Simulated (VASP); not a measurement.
Here is a VASP 6.6.1 calculation.

File INCAR:

```
SYSTEM = InBiO4
PREC = Normal
ENCUT = 520
EDIFF = 1E-4
ISMEAR = 0
SIGMA = 0.15
LREAL = .FALSE.
LASPH = .TRUE.
NELM = 60
ALGO = Fast
ISIF = 3
LWAVE = .FALSE.
LCHARG = .FALSE.
GGA = PE
IBRION = 2
NSW = 24
EDIFFG = -0.08
```

KPOINTS

```
regular mesh
0
G
  4 4 4
  0 0 0
```

File POSCAR:

```
InBiO4
1.0
    0.0000000000      3.4795525300      3.4795525300
    3.4795525300      0.0000000000      3.4795525300
    3.4795525300      3.4795525300      0.0000000000
In Bi O
1 1 4
Direct
    0.5000000000      0.5000000000      0.5000000000
    0.2500000000      0.2500000000      0.2500000000
    0.8738682300      0.8738682300      0.8738682300
    0.8738682300      0.8738682300      0.3783953200
    0.8738682300      0.3783953200      0.8738682300
    0.3783953200      0.8738682300      0.8738682300
```

Potentials or basis: VASP PAW PBE potentials, release 64 (In_d, Bi_d, O).

The run is started by

```console
$ cat potpaw_PBE.64/In_d/POTCAR potpaw_PBE.64/Bi_d/POTCAR potpaw_PBE.64/O/POTCAR > POTCAR
$ mpirun -np 1 vasp_std > vasp.out
```

**Question.** Estimate the band gap on the k mesh.

**Answer.** None (metal or under the smearing width).

**Question.** Predict the relaxed cell.

**Answer.** a = 4.792 Å, b = 4.792 Å, c = 4.792 Å, α = 60.00°, β = 60.00°, γ = 60.00°.

Step by step:
```
step  energy change (eV)  largest force (eV/Å)  pressure (GPa)  volume (Å³)
   1              0.0000                0.2051           -6.90        84.26
   2             -0.1467                0.1840            1.47        77.09
   3             -0.1493                0.1912           -0.15        77.96
   4             -0.1493                0.1900            0.30        77.78
   5             -0.1548                0.1130            0.35        77.79
   6             -0.1569                0.0281            0.26        77.80
```

Caveat: the k mesh is coarse (spacing up to 0.39 Å⁻¹), so the values aren't converged; spin-orbit coupling is left out, which moves the levels of the heavy elements.

Run time: the PBE cell relaxation behind this (6 atoms in its input) took 34 s on one MPI rank of AMD EPYC 9R45 (Zen 5). The host was shared, so the time is rough.
